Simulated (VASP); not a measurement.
A VASP calculation is set up with these files.

**POSCAR**
```
BaTe
1
    0.0000000000     3.4665770000     3.4665770000
    3.4665770000     0.0000000000     3.4665770000
    3.4665770000     3.4665770000     0.0000000000
Ba Te
1 1
Direct
  0.0000000000   0.0000000000   0.0000000000
  0.5000000000   0.5000000000   0.5000000000
```

### KPOINTS
```
Automatic mesh
0
Gamma
6 6 6
0 0 0
```

INCAR:
```
ALGO = Normal
EDIFF = 1E-6
ENCUT = 300
GGA = PE
GGA_COMPAT = .FALSE.
ISIF = 2
ISMEAR = -1
LASPH = .TRUE.
LCHARG = .FALSE.
LMAXMIX = 4
LNONCOLLINEAR = .TRUE.
LORBIT = 11
LREAL = .FALSE.
LSORBIT = .TRUE.
LWAVE = .FALSE.
MAGMOM = 6*0.0
NELM = 100
PREC = Accurate
SIGMA = 0.05
SYSTEM = BaTe
```

POTCAR, in this order: Ba_sv Te (PBE.64 set). Program: vasp_ncl.

Question: Translate this PBE+SOC calculation to the unnamed code.

Answer: One equivalent input (not run):
Unnamed-code input:
```yaml
crystal:
  lattice:
    - [0.0000000, 3.4665770, 3.4665770]
    - [3.4665770, 0.0000000, 3.4665770]
    - [3.4665770, 3.4665770, 0.0000000]
  atoms:
    - { symbol: Ba, position: [0.0000000, 0.0000000, 0.0000000] }
    - { symbol: Te, position: [0.5000000, 0.5000000, 0.5000000] }
kpoints:
  mp_grid: { grid: [6, 6, 6] }
hamiltonian:
  xc: pbe
  pseudopotentials: { kind: paw }
magnetization: { noncollinear: true, spin_orbit: true }
scf:
  occupations: { method: fermi_dirac, width: 0.05 }
  max_iter: 100
output: { forces: true, stress: true, eigenvalues: true }
```
Limits of the translation: each code has its own PAW files, so the cut-off isn't converted (ENCUT is set for VASP's; basis.ecutwfc is left out, and the unnamed code then takes the one that its files recommend); the unnamed code stops its SCF on the density residual and VASP on the energy change (EDIFF).

The structure comes from a computed database's BaTe entry; how it stands against other phases isn't given here. The cell was not relaxed at this level. The run is one of a series of settings (GGA_COMPAT = .FALSE., LNONCOLLINEAR = .TRUE., LSORBIT = .TRUE., MAGMOM = 0.0 0.0 0.0 0.0 0.0 0.0, program vasp_ncl against the base run), some of them coarse on purpose.
